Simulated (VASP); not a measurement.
These are PBEsol GGA, VASP's PBE PAW potentials (set 64) (plane waves; VASP) values and carry that method's errors.

The input files of a VASP run:

KPOINTS:
```
k-points along high-symmetry lines
15
Line-mode
Reciprocal
  0.000000   0.000000   0.000000 ! GAMMA
  0.000000   0.500000   0.000000 ! X

  0.000000   0.500000   0.000000 ! X
  0.500000   0.500000   0.000000 ! M

  0.500000   0.500000   0.000000 ! M
  0.000000   0.000000   0.000000 ! GAMMA

  0.000000   0.000000   0.000000 ! GAMMA
  0.500000   0.500000   0.500000 ! R

  0.500000   0.500000   0.500000 ! R
  0.000000   0.500000   0.000000 ! X

  0.500000   0.500000   0.500000 ! R
  0.500000   0.500000   0.000000 ! M
```

INCAR:
```
ALGO  =  Normal
EDIFF  =  1E-7
ENCUT  =  400
GGA  =  PS
ICHARG  =  11
ISMEAR  =  0
LASPH  =  .TRUE.
LCHARG  =  .FALSE.
LMAXMIX  =  6
LORBIT  =  11
LREAL  =  .FALSE.
LWAVE  =  .FALSE.
NELM  =  100
PREC  =  Accurate
SIGMA  =  0.05
SYSTEM  =  HfTe
```

**POSCAR**
```
HfTe
1
    3.4897227052     0.0000000000     0.0000000000
    0.0000000000     3.4897227052     0.0000000000
    0.0000000000     0.0000000000     3.4897227052
Hf Te
1 1
Direct
  0.0000000000   0.0000000000   0.0000000000
  0.5000000000   0.5000000000   0.5000000000
```

POTCAR, in this order: Hf_pv Te (PBE.64 set). Program: vasp_std. Read from the step before: CHGCAR.

Output

File OSZICAR:
```
       N       E                     dE             d eps       ncg     rms          rms(c)
DAV:   1     0.349185663334E+02    0.34919E+02   -0.69879E+03  2232   0.961E+02
DAV:   2    -0.127813034247E+02   -0.47700E+02   -0.44367E+02  2676   0.189E+02
DAV:   3    -0.148731232106E+02   -0.20918E+01   -0.20108E+01  2760   0.304E+01
DAV:   4    -0.149115642927E+02   -0.38441E-01   -0.38300E-01  2600   0.449E+00
DAV:   5    -0.149123562387E+02   -0.79195E-03   -0.79137E-03  2904   0.571E-01
DAV:   6    -0.149123779509E+02   -0.21712E-04   -0.21711E-04  2696   0.834E-02
DAV:   7    -0.149123788698E+02   -0.91891E-06   -0.91748E-06  2992   0.135E-02
DAV:   8    -0.149123788906E+02   -0.20784E-07   -0.21914E-07  2188   0.193E-03
   1 F= -.14912379E+02 E0= -.14911560E+02  d E =-.163683E-02
```

File OUTCAR:
```
 val. band max:        9.1084837733   @ k =   0.2143   0.2143   0.2143

 cond. band min:       9.1454632786   @ k =   0.2857   0.5000   0.2857



 k-point     1 :       0.0000    0.0000    0.0000
  band No.  band energies     occupation
      1     -22.0773      2.00000
      2     -22.0773      2.00000
      3     -22.0773      2.00000
      4      -5.3634      2.00000
      5       6.9208      2.00000
      6       6.9208      2.00000
      7       7.6242      2.00000
      8       7.6242      2.00000
      9       7.6242      2.00000
     10      10.9889      0.00000
     11      11.5018      0.00000
     12      11.5018      0.00000

 k-point     2 :       0.0000    0.0357    0.0000
  band No.  band energies     occupation
      1     -22.0798      2.00000
      2     -22.0771      2.00000
      3     -22.0771      2.00000
      4      -5.3477      2.00000
      5       6.7172      2.00000
      6       6.9299      2.00000
      7       7.6062      2.00000
      8       7.6062      2.00000
      9       7.7374      2.00000
     10      11.1071      0.00000
     11      11.5055      0.00000
     12      11.5277      0.00000

 k-point     3 :       0.0000    0.0714    0.0000
  band No.  band energies     occupation
      1     -22.0870      2.00000
      2     -22.0764      2.00000
      3     -22.0764      2.00000
      4      -5.3008      2.00000
      5       6.2764      2.00000
      6       6.9570      2.00000
      7       7.5538      2.00000
      8       7.5538      2.00000
      9       7.9420      2.00000
     10      11.4245      0.00000
     11      11.5137      0.00000
     12      11.6042      0.00000

 k-point     4 :       0.0000    0.1071    0.0000
  band No.  band energies     occupation
      1     -22.0986      2.00000
      2     -22.0752      2.00000
      3     -22.0752      2.00000
      4      -5.2234      2.00000
      5       5.7366      2.00000
      6       7.0016      2.00000
      7       7.4722      2.00000
...
```

HfTe is a metal in this run: the band maximum and minimum at the top of the OUTCAR are only the sampled levels just below and above the Fermi level, not the edges of a gap. That Fermi level and the occupations come from the k-points of the path alone, not from a full mesh. The density is held fixed in this step, so its total energy and stress have no physical meaning. Unless said otherwise, spin-orbit coupling is left out, though it shifts the bands of the heavy elements here.

The structure was generated: HfTe was put into the CsCl type type (Pm-3m), which need not be its known phase. It was relaxed first, which changed the volume by -37 %.
